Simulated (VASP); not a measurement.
OSZICAR of a VASP run on Cr (bcc, AFM order):

**OSZICAR**
```
       N       E                     dE             d eps       ncg     rms          rms(c)
DAV:   1     0.230993871659E+03    0.23099E+03   -0.14822E+04  5376   0.183E+03
DAV:   2    -0.277650678776E+02   -0.25876E+03   -0.25702E+03  5496   0.514E+02
DAV:   3    -0.369321227708E+02   -0.91671E+01   -0.91043E+01  7408   0.110E+02
DAV:   4    -0.370802482239E+02   -0.14813E+00   -0.14810E+00  6896   0.139E+01
DAV:   5    -0.370835093476E+02   -0.32611E-02   -0.32611E-02  8544   0.133E+00    0.193E+01
DAV:   6    -0.292090412132E+02    0.78745E+01   -0.35692E+01  5824   0.757E+01    0.114E+01
DAV:   7    -0.293827491837E+02   -0.17371E+00   -0.22531E+00  5824   0.181E+01    0.454E+00
DAV:   8    -0.295243841191E+02   -0.14163E+00   -0.37406E-01  8872   0.422E+00    0.334E+00
DAV:   9    -0.295574613662E+02   -0.33077E-01   -0.89230E-02  6776   0.180E+00    0.293E+00
DAV:  10    -0.295609623884E+02   -0.35010E-02   -0.13666E-01  6928   0.338E+00    0.109E+00
DAV:  11    -0.295677496929E+02   -0.67873E-02   -0.14236E-02  6832   0.120E+00    0.426E-01
DAV:  12    -0.295674631419E+02    0.28655E-03   -0.14663E-03  7944   0.373E-01    0.337E-01
DAV:  13    -0.295670243650E+02    0.43878E-03   -0.81953E-04  6192   0.333E-01    0.760E-02
DAV:  14    -0.295670447322E+02   -0.20367E-04   -0.25326E-04  6736   0.123E-01    0.852E-02
DAV:  15    -0.295670647158E+02   -0.19984E-04   -0.32221E-05  7104   0.455E-02    0.428E-02
DAV:  16    -0.295670373571E+02    0.27359E-04   -0.69131E-06  6936   0.243E-02    0.121E-02
DAV:  17    -0.295670414452E+02   -0.40882E-05   -0.32573E-06  6600   0.123E-02    0.303E-03
DAV:  18    -0.295670429191E+02   -0.14739E-05   -0.10323E-07  3592   0.387E-03    0.205E-03
DAV:  19    -0.295670447273E+02   -0.18082E-05   -0.19587E-08  2912   0.127E-03    0.144E-03
DAV:  20    -0.295670438222E+02    0.90512E-06   -0.95161E-09  2792   0.709E-04    0.385E-04
DAV:  21    -0.295670437863E+02    0.35929E-07   -0.27065E-09  2808   0.439E-04
   1 F= -.29567044E+02 E0= -.29566958E+02  d E =-.258023E-03  mag=     0.0000
```

**Question.** Which electronic solver shows in the log?

**Answer.** It is blocked Davidson (ALGO = Normal, or the opening steps of other solvers). The INCAR had ALGO = Normal.

**Question.** How was spin treated?

**Answer.** Collinear spin (ISPIN = 2): the summary line carries one mag value, 0.00 μB in the cell.

**Question.** Can the final energy be trusted as converged?

**Answer.** The run converged. It stopped with EDIFF = 1E-7, NELM = 100 (r2SCAN+rVV10, plane waves, VASP's PBE PAW potentials (set 64)).

The compound is Cr in the bcc, AFM order structure. This cell is one point of a volume scan, at 1.06 of the reference volume.
